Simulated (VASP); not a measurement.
# VAs (Pm-3m) in VASP: further runs

VAs is run at these levels: PBE; tasks: single point.

All numbers are computed with VASP 6.6.1; they aren't measurements. Logs are shortened: lines on timing, memory, paths and dates and some standing lists are left out, and cuts for length are marked.

### 1 The cell of the first run

Symmetry: Pm-3m, No. 221, cubic system. Conventional cell: a = 3.005 Å, b = 3.005 Å, c = 3.005 Å, α = 90.00°, β = 90.00°, γ = 90.00°. V (site symmetry m-3m) has 8 As at 2.60 Å and 6 V at 3.01 Å within 3.4 Å. Within 3.4 Å of As (site symmetry m-3m) lie 8 V at 2.60 Å and 6 As at 3.01 Å.

### 2 Single point, PBE, collinear spin, ferromagnetic start (13.57 Å³/atom)

INCAR reads:

```
SYSTEM = VAs
PREC = Accurate
ENCUT = 500
EDIFF = 1E-6
ISMEAR = -1
SIGMA = 0.05
LREAL = .False.
LASPH = .True.
NELM = 200
ALGO = Normal
ISIF = 2
LWAVE = .False.
LCHARG = .False.
ISPIN = 2
MAGMOM = 2 0
LORBIT = 11
LMAXMIX = 4
GGA = PE
NBANDS = 20
GGA_COMPAT = .False.
```

KPOINTS reads:

```
regular mesh
0
Gamma
  9 9 9
  0 0 0
```

POSCAR reads:

```
VAs
1.0
    3.0054779360      0.0000000000      0.0000000000
    0.0000000000      3.0054779360      0.0000000000
    0.0000000000      0.0000000000      3.0054779360
V As
1 1
Direct
    0.0000000000      0.0000000000      0.0000000000
    0.5000000000      0.5000000000      0.5000000000
```

Potentials or basis: VASP PAW PBE potentials, release 64 (V_sv, As).

Run with:

```
> cat potpaw_PBE.64/V_sv/POTCAR potpaw_PBE.64/As/POTCAR > POTCAR
> mpirun -np 1 vasp_std > vasp.out
```

OUTCAR:

```text
SYSTEM = VAs
   PREC = Accurate
   ENCUT = 500
   EDIFF = 1E-6
   ISMEAR = -1
   LREAL = .False.
   LASPH = .True.
   NELM = 200
   ISIF = 2
   ISPIN = 2
   LORBIT = 11
   GGA = PE

 ion  position               nearest neighbor table
   1  0.000  0.000  0.000-   2 2.60   2 2.60   2 2.60   2 2.60   2 2.60   2 2.60   2 2.60   2 2.60

   2  0.500  0.500  0.500-   1 2.60   1 2.60   1 2.60   1 2.60   1 2.60   1 2.60   1 2.60   1 2.60

  LATTYP: Found a simple cubic cell.
 ALAT       =     3.0054779360

  Lattice vectors:

 A1 = (   3.0054779360,   0.0000000000,   0.0000000000)
 A2 = (   0.0000000000,   3.0054779360,   0.0000000000)
 A3 = (   0.0000000000,   0.0000000000,   3.0054779360)

Analysis of symmetry for initial positions (statically):
=====================================================================
 Subroutine PRICEL returns:
 Original cell was already a primitive cell.

 Routine SETGRP: Setting up the symmetry group for a
 simple cubic supercell.

 Subroutine GETGRP returns: Found 48 space group operations
 (whereof 48 operations were pure point group operations)
 out of a pool of 48 trial point group operations.

The static configuration has the point symmetry O_h .

Analysis of symmetry for dynamics (positions and initial velocities):
=====================================================================
 Subroutine PRICEL returns:
 Original cell was already a primitive cell.

 Routine SETGRP: Setting up the symmetry group for a
 simple cubic supercell.

 Subroutine GETGRP returns: Found 48 space group operations
 (whereof 48 operations were pure point group operations)
 out of a pool of 48 trial point group operations.

The dynamic configuration has the point symmetry O_h .

Analysis of structural, dynamic, and magnetic symmetry:
=====================================================================
 Subroutine PRICEL returns:
 Original cell was already a primitive cell.

 Routine SETGRP: Setting up the symmetry group for a
 simple cubic supercell.

 Subroutine GETGRP returns: Found 48 space group operations
 (whereof 48 operations were pure point group operations)
 out of a pool of 48 trial point group operations.

The overall configuration has the point symmetry O_h .

 Subroutine INISYM returns: Found 48 space group operations
 (whereof 48 operations are pure point group operations),
 and found     1 'primitive' translations

----------------------------------------------------------------------------------------
[... 115 lines left out ...]
  Fermi-wavevector in a.u.,A,eV,Ry     =   1.427531  2.697642 27.726549  2.037844
  Thomas-Fermi vector in A             =   2.547690
   LORBIT       =     11    0 simple, 1 ext, 2 COOP (PROOUT), +10 PAW based schemes
   GGA     = PE    functional components
   LHFCALC =     F    Hartree Fock is set to
   AEXX    =    0.0000 exact exchange contribution
   IVDW    =     0    specifies the selected vdW correction
   LEPSILON=     F    determine dielectric tensor
   LRPA    =     F    only Hartree local field effects (RPA)
 spin polarized calculation
  energy-cutoff  :      500.00
  volume of cell :       27.15
 maximum number of plane-waves:       739
 NGX is ok and might be reduce to    24
   NGX = 11   NGY = 11   NGZ = 11

 number of electron      17.9999992 magnetization       0.0011750

 Free energy of the ion-electron system (eV)
  ---------------------------------------------------
  ext. energy  EPLUGINS =         0.00000000
  ---------------------------------------------------
  free energy    TOTEN  =       -14.00315978 eV

  energy without entropy =      -13.98350378  energy(sigma->0) =      -13.99333178

 E-fermi :  10.4472     XC(G=0): -12.5685

 val. band max:       10.4152706543   @ k =   0.3333   0.2222   0.2222
 cond. band min:      10.4913555353   @ k =   0.1111   0.1111   0.1111
 fundamental gap:      0.0760848810
 Fermi energy:        10.4471655314

 spin component 1

 k-point     1 :       0.0000    0.0000    0.0000
  band No.  band energies     occupation
      1     -53.8339      1.00000
      2     -27.6394      1.00000
      3     -27.6394      1.00000
      4     -27.6394      1.00000
      5      -4.3666      1.00000
      6       8.1725      1.00000
[... 541 lines left out ...]
     19      28.1402      0.00000
     20      29.8100      0.00000

 [... further k-points ...]

 spin component 2

 k-point     1 :       0.0000    0.0000    0.0000
  band No.  band energies     occupation
      1     -53.8328      1.00000
      2     -27.6383      1.00000
      3     -27.6383      1.00000
      4     -27.6383      1.00000
      5      -4.3666      1.00000
      6       8.1731      1.00000
[... 541 lines left out ...]
     19      28.1404      0.00000
     20      29.8102      0.00000

 [... further k-points ...]

------------------------ aborting loop because EDIFF is reached ----------------------------------------

  FORCE on cell =-STRESS in cart. coord.  units (eV):
  Direction    XX          YY          ZZ          XY          YZ          ZX
  --------------------------------------------------------------------------------------
  -------------------------------------------------------------------------------------
  Total        1.8952709      1.8952709      1.8952709     -0.0000000      0.0000000      0.0000000
  in kB      111.8513514    111.8513514    111.8513514     -0.0000000      0.0000000      0.0000000
  external PRESSURE =     111.8513514 kB  Pullay stress =       0.0000000 kB

 VOLUME and BASIS-vectors are now :
 -----------------------------------------------------------------------------
  energy-cutoff  :      500.00
  volume of cell :       27.15
      direct lattice vectors                 reciprocal lattice vectors
     3.005477936  0.000000000  0.000000000     0.332725783  0.000000000  0.000000000
     0.000000000  3.005477936  0.000000000     0.000000000  0.332725783  0.000000000
     0.000000000  0.000000000  3.005477936     0.000000000  0.000000000  0.332725783

 POSITION                                       TOTAL-FORCE (eV/Angst)
 -----------------------------------------------------------------------------------
      0.00000      0.00000      0.00000         0.000000      0.000000      0.000000
      1.50274      1.50274      1.50274         0.000000      0.000000      0.000000
 -----------------------------------------------------------------------------------
    total drift:                                0.000000      0.000000      0.000000

  FREE ENERGIE OF THE ION-ELECTRON SYSTEM (eV)
  ---------------------------------------------------
  free  energy   TOTEN  =       -14.0031597837 eV

  energy  without entropy=      -13.9835037819  energy(sigma->0) =      -13.99333178

 total charge

# of ion       s       p       d       tot
------------------------------------------
    1        2.231   6.183   3.203  11.617
    2        1.226   1.578   0.090   2.894
--------------------------------------------------
tot          3.457   7.761   3.292  14.511

 magnetization (x)

# of ion       s       p       d       tot
------------------------------------------
    1        0.000   0.000   0.001   0.001
    2       -0.000  -0.000   0.000  -0.000
--------------------------------------------------
tot         -0.000  -0.000   0.001   0.001
```

OSZICAR:

```text
N       E                     dE             d eps       ncg     rms          rms(c)
DAV:   1     0.141046288723E+03    0.14105E+03   -0.85622E+03  2808   0.918E+02
DAV:   2    -0.111247970784E+02   -0.15217E+03   -0.14532E+03  2912   0.284E+02
DAV:   3    -0.154096508517E+02   -0.42849E+01   -0.42414E+01  3228   0.489E+01
DAV:   4    -0.154310901340E+02   -0.21439E-01   -0.21435E-01  3108   0.377E+00
DAV:   5    -0.154312183750E+02   -0.12824E-03   -0.12824E-03  3156   0.298E-01    0.213E+01
DAV:   6    -0.148584145944E+02    0.57280E+00   -0.11291E+01  2996   0.321E+01    0.806E+00
DAV:   7    -0.140587326386E+02    0.79968E+00   -0.46562E+00  2976   0.180E+01    0.510E+00
DAV:   8    -0.140008799214E+02    0.57853E-01   -0.22159E-01  3080   0.384E+00    0.123E+00
DAV:   9    -0.140025682910E+02   -0.16884E-02   -0.11483E-02  2984   0.103E+00    0.626E-01
DAV:  10    -0.140030368744E+02   -0.46858E-03   -0.82739E-04  3224   0.240E-01    0.164E-01
DAV:  11    -0.140030163194E+02    0.20555E-04   -0.29992E-04  3024   0.151E-01    0.103E-01
DAV:  12    -0.140030984868E+02   -0.82167E-04   -0.12145E-04  2980   0.833E-02    0.336E-02
DAV:  13    -0.140031159092E+02   -0.17422E-04   -0.17603E-05  3020   0.254E-02    0.285E-02
DAV:  14    -0.140031271527E+02   -0.11244E-04   -0.56345E-06  2932   0.129E-02    0.251E-02
DAV:  15    -0.140031476028E+02   -0.20450E-04   -0.30259E-05  2968   0.317E-02    0.147E-02
DAV:  16    -0.140031559741E+02   -0.83713E-05   -0.14519E-05  3036   0.201E-02    0.861E-03
DAV:  17    -0.140031592889E+02   -0.33148E-05   -0.10384E-05  2940   0.169E-02    0.264E-03
DAV:  18    -0.140031597837E+02   -0.49479E-06   -0.15589E-06  1928   0.627E-03
   1 F= -.14003160E+02 E0= -.13993332E+02  d E =-.196560E-01  mag=    -0.0000
```

stdout:

```text
POSCAR found type information on POSCAR V As
 POSCAR found :  2 types and       2 ions
 scaLAPACK will be used
 LDA part: xc-table for (Slater+PW92), standard interpolation
 POSCAR, INCAR and KPOINTS ok, starting setup
 FFT: planning ... GRIDC
 FFT: planning ... GRID_SOFT
 FFT: planning ... GRID
 WAVECAR not read
 entering main loop
```

It took 15 s on 1 thread of Intel Xeon 6975P-C (Granite Rapids), shared host; peak memory 0.16 GiB.

What came out:

```
Free energy                                           : -14.0032 eV
Pressure                                              : 11.2 GPa
Band gap on the k mesh                                : zero (filled and empty bands overlap)
Net moment                                            : 0.00 μB per cell
Valence electrons inside the program's atomic spheres : V 11.62; As 2.89
```

Caveat: the cell is squeezed below the rest volume of this level.

### 3 Single point, PBE, collinear spin, ferromagnetic start (14.73 Å³/atom)

This run uses another cell than the first one, of 14.73 Å³/atom.

INCAR reads:

```
SYSTEM = VAs
PREC = Accurate ; ENCUT = 500
EDIFF = 1E-6 ; ISMEAR = -1
SIGMA = 0.05 ; LREAL = .False.
LASPH = .True. ; NELM = 200
ALGO = Normal ; ISIF = 2
LWAVE = .False. ; LCHARG = .False.
ISPIN = 2 ; MAGMOM = 2 0
LORBIT = 11 ; LMAXMIX = 4
GGA = PE ; NBANDS = 20
GGA_COMPAT = .False.
```

KPOINTS is that of step 2.

POSCAR reads:

```
VAs
1.0
    3.0884292014      0.0000000000      0.0000000000
    0.0000000000      3.0884292014      0.0000000000
    0.0000000000      0.0000000000      3.0884292014
V As
1 1
Direct
    0.0000000000      0.0000000000      0.0000000000
    0.5000000000      0.5000000000      0.5000000000
```

Potentials or basis: VASP PAW PBE potentials, release 64 (V_sv, As).

Run with:

```
> cat potpaw_PBE.64/V_sv/POTCAR potpaw_PBE.64/As/POTCAR > POTCAR
> mpirun -np 1 vasp_std > vasp.out
```

OUTCAR:

```text
SYSTEM = VAs
   PREC = Accurate
   ENCUT = 500
   EDIFF = 1E-6
   ISMEAR = -1
   LREAL = .False.
   LASPH = .True.
   NELM = 200
   ISIF = 2
   ISPIN = 2
   LORBIT = 11
   GGA = PE

 ion  position               nearest neighbor table
   1  0.000  0.000  0.000-   2 2.67   2 2.67   2 2.67   2 2.67   2 2.67   2 2.67   2 2.67   2 2.67

   2  0.500  0.500  0.500-   1 2.67   1 2.67   1 2.67   1 2.67   1 2.67   1 2.67   1 2.67   1 2.67

  LATTYP: Found a simple cubic cell.
 ALAT       =     3.0884292014

  Lattice vectors:

 A1 = (   3.0884292014,   0.0000000000,   0.0000000000)
 A2 = (   0.0000000000,   3.0884292014,   0.0000000000)
 A3 = (   0.0000000000,   0.0000000000,   3.0884292014)

Analysis of symmetry for initial positions (statically):
=====================================================================
 Subroutine PRICEL returns:
 Original cell was already a primitive cell.

 Routine SETGRP: Setting up the symmetry group for a
 simple cubic supercell.

 Subroutine GETGRP returns: Found 48 space group operations
 (whereof 48 operations were pure point group operations)
 out of a pool of 48 trial point group operations.

The static configuration has the point symmetry O_h .

Analysis of symmetry for dynamics (positions and initial velocities):
=====================================================================
 Subroutine PRICEL returns:
 Original cell was already a primitive cell.

 Routine SETGRP: Setting up the symmetry group for a
 simple cubic supercell.

 Subroutine GETGRP returns: Found 48 space group operations
 (whereof 48 operations were pure point group operations)
 out of a pool of 48 trial point group operations.

The dynamic configuration has the point symmetry O_h .

Analysis of structural, dynamic, and magnetic symmetry:
=====================================================================
 Subroutine PRICEL returns:
 Original cell was already a primitive cell.

 Routine SETGRP: Setting up the symmetry group for a
 simple cubic supercell.
[... 149 lines left out ...]
  ext. energy  EPLUGINS =         0.00000000
  ---------------------------------------------------
  free energy    TOTEN  =       -14.05924242 eV

  energy without entropy =      -14.03861784  energy(sigma->0) =      -14.04893013

 E-fermi :   9.3850     XC(G=0): -12.1544

 val. band max:        9.3700439027   @ k =   0.3333   0.2222   0.2222
 cond. band min:       9.4117546958   @ k =   0.1111   0.1111   0.1111
 fundamental gap:      0.0417107931
 Fermi energy:         9.3850049489

 spin component 1

 k-point     1 :       0.0000    0.0000    0.0000
  band No.  band energies     occupation
      1     -55.0092      1.00000
      2     -28.8145      1.00000
      3     -28.8145      1.00000
      4     -28.8145      1.00000
      5      -4.8141      1.00000
      6       7.3890      1.00000
[... 541 lines left out ...]
     19      26.1854      0.00000
     20      27.9018      0.00000

 [... further k-points ...]

 spin component 2

 k-point     1 :       0.0000    0.0000    0.0000
  band No.  band energies     occupation
      1     -55.0098      1.00000
      2     -28.8151      1.00000
      3     -28.8151      1.00000
      4     -28.8151      1.00000
      5      -4.8141      1.00000
      6       7.3887      1.00000
[... 541 lines left out ...]
     19      26.1853      0.00000
     20      27.9016      0.00000

 [... further k-points ...]

------------------------ aborting loop because EDIFF is reached ----------------------------------------

  FORCE on cell =-STRESS in cart. coord.  units (eV):
  Direction    XX          YY          ZZ          XY          YZ          ZX
  --------------------------------------------------------------------------------------
  -------------------------------------------------------------------------------------
  Total       -0.4740707     -0.4740707     -0.4740707      0.0000000      0.0000000     -0.0000000
  in kB      -25.7834336    -25.7834336    -25.7834336      0.0000000      0.0000000     -0.0000000
  external PRESSURE =     -25.7834336 kB  Pullay stress =       0.0000000 kB

 VOLUME and BASIS-vectors are now :
 -----------------------------------------------------------------------------
  energy-cutoff  :      500.00
  volume of cell :       29.46
      direct lattice vectors                 reciprocal lattice vectors
     3.088429201  0.000000000  0.000000000     0.323789193  0.000000000  0.000000000
     0.000000000  3.088429201  0.000000000     0.000000000  0.323789193  0.000000000
     0.000000000  0.000000000  3.088429201     0.000000000  0.000000000  0.323789193

 POSITION                                       TOTAL-FORCE (eV/Angst)
 -----------------------------------------------------------------------------------
      0.00000      0.00000      0.00000         0.000000      0.000000      0.000000
      1.54421      1.54421      1.54421         0.000000      0.000000      0.000000
 -----------------------------------------------------------------------------------
    total drift:                                0.000000      0.000000      0.000000

  FREE ENERGIE OF THE ION-ELECTRON SYSTEM (eV)
  ---------------------------------------------------
  free  energy   TOTEN  =       -14.0592424202 eV

  energy  without entropy=      -14.0386178380  energy(sigma->0) =      -14.04893013

 total charge

# of ion       s       p       d       tot
------------------------------------------
    1        2.215   6.153   3.114  11.483
    2        1.229   1.524   0.073   2.825
--------------------------------------------------
tot          3.444   7.677   3.187  14.308

 magnetization (x)

# of ion       s       p       d       tot
------------------------------------------
    1       -0.000  -0.000  -0.001  -0.001
    2        0.000   0.000  -0.000   0.000
--------------------------------------------------
tot          0.000   0.000  -0.001  -0.001
```

OSZICAR:

```text
N       E                     dE             d eps       ncg     rms          rms(c)
DAV:   1     0.139031731611E+03    0.13903E+03   -0.86212E+03  2800   0.907E+02
DAV:   2    -0.114171591073E+02   -0.15045E+03   -0.14466E+03  2948   0.278E+02
DAV:   3    -0.156861670229E+02   -0.42690E+01   -0.42173E+01  3176   0.481E+01
[... 14 lines left out ...]
DAV:  18    -0.140592384633E+02   -0.72866E-05   -0.52674E-05  2984   0.363E-02    0.445E-03
DAV:  19    -0.140592410378E+02   -0.25746E-05   -0.94993E-06  3036   0.144E-02    0.441E-03
DAV:  20    -0.140592411983E+02   -0.16046E-06   -0.47478E-05  2936   0.371E-02    0.452E-03
DAV:  21    -0.140592423981E+02   -0.11998E-05   -0.31239E-06  2872   0.131E-02    0.102E-03
DAV:  22    -0.140592424202E+02   -0.22150E-07   -0.19440E-07  1456   0.261E-03
   1 F= -.14059242E+02 E0= -.14048930E+02  d E =-.206246E-01  mag=     0.0007
```

stdout:

```text
POSCAR found type information on POSCAR V As
 POSCAR found :  2 types and       2 ions
 scaLAPACK will be used
 LDA part: xc-table for (Slater+PW92), standard interpolation
 POSCAR, INCAR and KPOINTS ok, starting setup
 FFT: planning ... GRIDC
 FFT: planning ... GRID_SOFT
 FFT: planning ... GRID
 WAVECAR not read
 entering main loop
```

It took 17 s on 1 thread of Intel Xeon 6975P-C (Granite Rapids), shared host; peak memory 0.16 GiB.

What came out:

```yaml
Free_energy: -14.0592 eV
Pressure: -2.6 GPa
Band_gap_on_the_k_mesh: zero (filled and empty bands overlap)
Net_moment: 0.00 μB per cell
Valence_electrons_inside_the_program's_atomic_spheres: V 11.48; As 2.83
```
